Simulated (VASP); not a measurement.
Output of a VASP run:

OUTCAR:
```
 ion  position               nearest neighbor table
   1  0.250  0.250  0.250-   2 2.77   2 2.77   2 2.77   2 2.77   2 2.77   2 2.77
   2  0.750  0.750  0.750-   1 2.77   1 2.77   1 2.77   1 2.77   1 2.77   1 2.77
   3  0.000  0.000  0.000-
  LATTYP: Found a face centered cubic cell.
 ALAT       =     5.5365092860
 Subroutine PRICEL returns:
 Original cell was already a primitive cell.
 Subroutine GETGRP returns: Found 48 space group operations
The static configuration has the point symmetry O_h .
The dynamic configuration has the point symmetry O_h .
 Subroutine INISYM returns: Found 48 space group operations
 Subroutine IBZKPT returns following result:
 Found     72 irreducible k-points:

 Following reciprocal coordinates:
            Coordinates               Weight
  0.000000  0.000000  0.000000      1.000000
  0.083333  0.000000  0.000000      8.000000
  0.166667  0.000000  0.000000      8.000000
  0.250000  0.000000  0.000000      8.000000
  0.333333  0.000000  0.000000      8.000000
  0.416667  0.000000  0.000000      8.000000
  0.500000  0.000000  0.000000      4.000000
  0.083333  0.083333  0.000000      6.000000
  0.166667  0.083333  0.000000     24.000000
  0.250000  0.083333  0.000000     24.000000
  0.333333  0.083333  0.000000     24.000000
  0.416667  0.083333  0.000000     24.000000
  0.500000  0.083333  0.000000     24.000000
 -0.416667  0.083333  0.000000     24.000000
 -0.333333  0.083333  0.000000     24.000000
 -0.250000  0.083333  0.000000     24.000000
 -0.166667  0.083333  0.000000     24.000000
 -0.083333  0.083333  0.000000     12.000000
  0.166667  0.166667  0.000000      6.000000
  0.250000  0.166667  0.000000     24.000000
  0.333333  0.166667  0.000000     24.000000
  0.416667  0.166667  0.000000     24.000000
  0.500000  0.166667  0.000000     24.000000
 -0.416667  0.166667  0.000000     24.000000
 -0.333333  0.166667  0.000000     24.000000
 -0.250000  0.166667  0.000000     24.000000
 -0.166667  0.166667  0.000000     12.000000
  0.250000  0.250000  0.000000      6.000000
  0.333333  0.250000  0.000000     24.000000
  0.416667  0.250000  0.000000     24.000000
  0.500000  0.250000  0.000000     24.000000
 -0.416667  0.250000  0.000000     24.000000
 -0.333333  0.250000  0.000000     24.000000
 -0.250000  0.250000  0.000000     12.000000
  0.333333  0.333333  0.000000      6.000000
  0.416667  0.333333  0.000000     24.000000
  0.500000  0.333333  0.000000     24.000000
 -0.416667  0.333333  0.000000     24.000000
 -0.333333  0.333333  0.000000     12.000000
  0.416667  0.416667  0.000000      6.000000
   k-points           NKPTS =     72   k-points in BZ     NKDIM =     72   number of bands    NBANDS=     42
   number of dos      NEDOS =   1001   number of ions     NIONS =      3
   total plane-waves  NPLWV =  27000
   dimension x,y,z NGX =    30 NGY =   30 NGZ =   30
   dimension x,y,z NGXF=    60 NGYF=   60 NGZF=   60
   ions per type =               2   1
   PREC   = accura    normal or accurate (medium, high low for compatibility)
   ISTART =      0    job   : 0-new  1-cont  2-samecut
   ICHARG =      2    charge: 1-file 2-atom 10-const
   ISPIN  =      1    spin polarized calculation?
   LNONCOLLINEAR =      F non collinear calculations
   LSORBIT =      F    spin-orbit coupling
   INIWAV =      1    electr: 0-lowe 1-rand  2-diag
   ENCUT  =  520.0 eV  38.22 Ry    6.18 a.u.   7.28  7.28  7.28*2*pi/ulx,y,z
   NELM   =    100;   NELMIN=  2; NELMDL= -5     # of ELM steps
   EDIFF  = 0.1E-06   stopping-criterion for ELM
   LREAL  =      F    real-space projection
   NLSPLINE    = F    spline interpolate recip. space projectors
   LMAXMIX     =    2 max onsite mixed and CHGCAR
   VOSKOWN=      0    Vosko Wilk Nusair interpolation
   EDIFFG = 0.1E-05   stopping-criterion for IOM
   NSW    =      0    number of steps for IOM
   NBLOCK =      1;   KBLOCK =      1    inner block; outer block
...
```

### OSZICAR
```
       N       E                     dE             d eps       ncg     rms          rms(c)
DAV:   1     0.204241950562E+03    0.20424E+03   -0.75689E+03  6652   0.597E+02
DAV:   2     0.321636820098E+01   -0.20103E+03   -0.18134E+03  6080   0.221E+02
DAV:   3    -0.142878037962E+02   -0.17504E+02   -0.17277E+02  7130   0.557E+01
DAV:   4    -0.145379914595E+02   -0.25019E+00   -0.25000E+00  7492   0.682E+00
DAV:   5    -0.145388104102E+02   -0.81895E-03   -0.81888E-03  6728   0.411E-01    0.864E+00
DAV:   6    -0.119184582696E+02    0.26204E+01   -0.82497E+00  7332   0.114E+01    0.452E+00
DAV:   7    -0.117261142937E+02    0.19234E+00   -0.44350E-01  7408   0.208E+00    0.174E+00
DAV:   8    -0.116700963804E+02    0.56018E-01   -0.24527E-01  6856   0.182E+00    0.637E-01
DAV:   9    -0.116599088448E+02    0.10188E-01   -0.74586E-03  7360   0.489E-01    0.293E-01
DAV:  10    -0.116593403815E+02    0.56846E-03   -0.73367E-04  7156   0.162E-01    0.520E-02
DAV:  11    -0.116592585509E+02    0.81831E-04   -0.21211E-04  8142   0.513E-02    0.104E-02
DAV:  12    -0.116592660343E+02   -0.74834E-05   -0.18983E-05  6916   0.173E-02    0.704E-03
DAV:  13    -0.116592652048E+02    0.82950E-06   -0.27455E-06  7764   0.576E-03    0.146E-03
DAV:  14    -0.116592650877E+02    0.11704E-06   -0.20779E-07  6858   0.141E-03    0.255E-04
DAV:  15    -0.116592650951E+02   -0.73760E-08   -0.36185E-09  3574   0.212E-04
   1 F= -.11659265E+02 E0= -.11659265E+02  d E =-.580381E-16
 imaginary and real dielectric function
```

OUTCAR:
```
------------------------ aborting loop because EDIFF is reached ----------------------------------------
  FORCE on cell =-STRESS in cart. coord.  units (eV):
  Direction    XX          YY          ZZ          XY          YZ          ZX
  --------------------------------------------------------------------------------------
  Total       -0.0505349     -0.0505349     -0.0505349      0.0000000      0.0000000     -0.0000000
  in kB       -1.9083322     -1.9083322     -1.9083322      0.0000000      0.0000000     -0.0000000
  external PRESSURE =      -1.9083322 kB  Pullay stress =       0.0000000 kB
  volume of cell :       42.43
      direct lattice vectors                 reciprocal lattice vectors
     0.000000000  2.768254643  2.768254643    -0.180619222  0.180619222  0.180619222
     2.768254643  0.000000000  2.768254643     0.180619222 -0.180619222  0.180619222
     2.768254643  2.768254643  0.000000000     0.180619222  0.180619222 -0.180619222
 POSITION                                       TOTAL-FORCE (eV/Angst)
 -----------------------------------------------------------------------------------
      1.38413      1.38413      1.38413         0.000000     -0.000000     -0.000000
      4.15238      4.15238      4.15238        -0.000000      0.000000      0.000000
      0.00000      0.00000      0.00000        -0.000000     -0.000000     -0.000000
 -----------------------------------------------------------------------------------
    total drift:                                0.000000     -0.000000      0.000000
  FREE ENERGIE OF THE ION-ELECTRON SYSTEM (eV)
  ---------------------------------------------------
  free  energy   TOTEN  =       -11.6592650951 eV

  energy  without entropy=      -11.6592650951  energy(sigma->0) =      -11.65926510

 plasma frequency squared (from intraband transitions) (eV^2)
  --------------------------------------------------------------------------------------
       0.000      -0.000       0.000
      -0.000       0.000      -0.000
      -0.000      -0.000       0.000

 plasma frequency squared (from interband transitions, int dw w eps(2)(w)) (eV^2)
  --------------------------------------------------------------------------------------
     368.507       0.000       0.000       0.000       0.000       0.000
       0.000      -0.000     368.507       0.000       0.000      -0.000
       0.000      -0.000       0.000       0.000     368.507       0.000
```
(Selected blocks of OUTCAR.)

File POSCAR:
```
Na2O
1
    0.0000000000     2.7682546430     2.7682546430
    2.7682546430     0.0000000000     2.7682546430
    2.7682546430     2.7682546430     0.0000000000
Na O
2 1
Direct
  0.2500000000   0.2500000000   0.2500000000
  0.7500000000   0.7500000000   0.7500000000
  0.0000000000   0.0000000000   0.0000000000
```

Reconstruct the remaining input files.

One answer among several that fit: the input of the run itself, PBEsol GGA, plane waves, VASP's PBE PAW potentials (set 64).

**KPOINTS**
```
Regular mesh
0
Gamma
12 12 12
```

### INCAR
```
SYSTEM = Na2O
PREC = Accurate; ENCUT = 520; LREAL = .False.
LASPH = .True.; NBANDS = 42
EDIFF = 1E-7; NELM = 100; ALGO = Normal
ISMEAR = 0; SIGMA = 0.01
GGA = PS
LWAVE = .False.; LCHARG = .False.; NEDOS = 1001
LOPTICS = .True.; CSHIFT = 0.1
```

POTCAR, in this order: Na_pv O (PBE.64 set). Program: vasp_std.

The dielectric response may not be converged in the k-mesh; for small gaps it tends to come out too large.

The compound is Na2O in the antifluorite structure. It was relaxed first.
